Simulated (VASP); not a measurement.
ZrO2 (fluorite): the mBJ gap over mesh and path against the volume, with the cell scaled uniformly; LDA's own equilibrium is at 10.620 Å³/atom. VASP (PAW), 520 eV cut-off, 9×9×9 Γ-centred mesh, Gaussian smearing of 0.050 eV, potentials Zr_sv O. mBJ is a potential without an energy functional, so only the levels count. Fit the value as a straight line in ln V.

| V (Å³/atom) | mBJ gap over mesh and path (eV) |
|---|---|
| 9.346 | 4.935 |
| 9.665 | 4.850 |
| 9.983 | 4.761 |
| 10.302 | 4.672 |
| 10.62 | 4.582 |
| 10.939 | 4.491 |

Q: Fit the rows as the text says and predict the value at 11.258.

A: The slope against ln V is -2.83 eV, the volume deformation potential of this gap. The line misses the rows by up to 0.007 and gives 4.416 at 11.258. The run gave 4.400, -0.016 from the line.

Left out are failed runs and those whose mesh is unfit for this quantity.

The compound is ZrO2 in the fluorite structure, the high-temperature cubic form, which is unstable at 0 K; the monoclinic form is the stable one.
